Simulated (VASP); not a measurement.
Here is a VASP 6.6.1 calculation.

The input INCAR:

```
ALGO = Fast ; EDIFF = 1E-6
ENCUT = 520 ; GGA = PE
ISIF = 2 ; ISMEAR = -1
ISPIN = 2 ; LASPH = T
LCHARG = F ; LORBIT = 11
LREAL = F ; LWAVE = F
MAGMOM = 0 0 0 0 0 0 0 0 0 ; NBANDS = 60
NELECT = 92.0 ; NELM = 150
PREC = Accurate ; SIGMA = 0.1
```

Contents of KPOINTS:

```
Automatic mesh
0
Gamma
  5 4 2
  0 0 0.5
```

Contents of POSCAR:

```
LuBi2BrClO4
1.0
    4.1172710000      0.0819210000     -0.0001760000
    0.0819210000      4.2201530000     -0.0247990000
   -0.0004180000     -0.0588840000      9.5722670000
Lu Bi O Br Cl
1 2 4 1 1
Direct
    0.0220280000      0.0028550000      0.9965470000
    0.4798410000      0.5015750000      0.7395870000
    0.4965900000      0.4913840000      0.2713240000
    0.4964180000      0.9933030000      0.8469890000
    0.9706960000      0.5024110000      0.8558960000
    0.5007560000      0.9719350000      0.1460060000
    0.0137640000      0.4859240000      0.1488620000
    0.0128150000      0.9824000000      0.5054430000
    0.0043170000      0.0697060000      0.2823040000
```

Potentials or basis: VASP PAW PBE potentials, release 64 (Lu, Bi_d, O, Br, Cl).

Launch:

```bash
$ cat potpaw_PBE.64/Lu/POTCAR potpaw_PBE.64/Bi_d/POTCAR potpaw_PBE.64/O/POTCAR potpaw_PBE.64/Br/POTCAR potpaw_PBE.64/Cl/POTCAR > POTCAR
$ mpirun -np 1 vasp_std > vasp.out
```

(1) What does it give for the largest force?

(2) What does it give for the band gap on the k mesh?

## Answers

(1) 3.101 eV/Å.

(2) 0.74 eV, indirect (least direct gap 0.97 eV).

Caveat: the cell carries a net charge on a neutralising background, which shifts energy and pressure; the cell is charged against a uniform background, so pressure and absolute levels hang on convention; spin-orbit coupling is left out, which as a rule narrows the gap of such compounds by several tenths of an eV.

The PBE single point behind this (9 atoms in its input) took 16 min on one MPI rank of Intel Xeon Platinum 8259CL (Skylake/Cascade Lake). The host was shared with other jobs, which can slow a run.
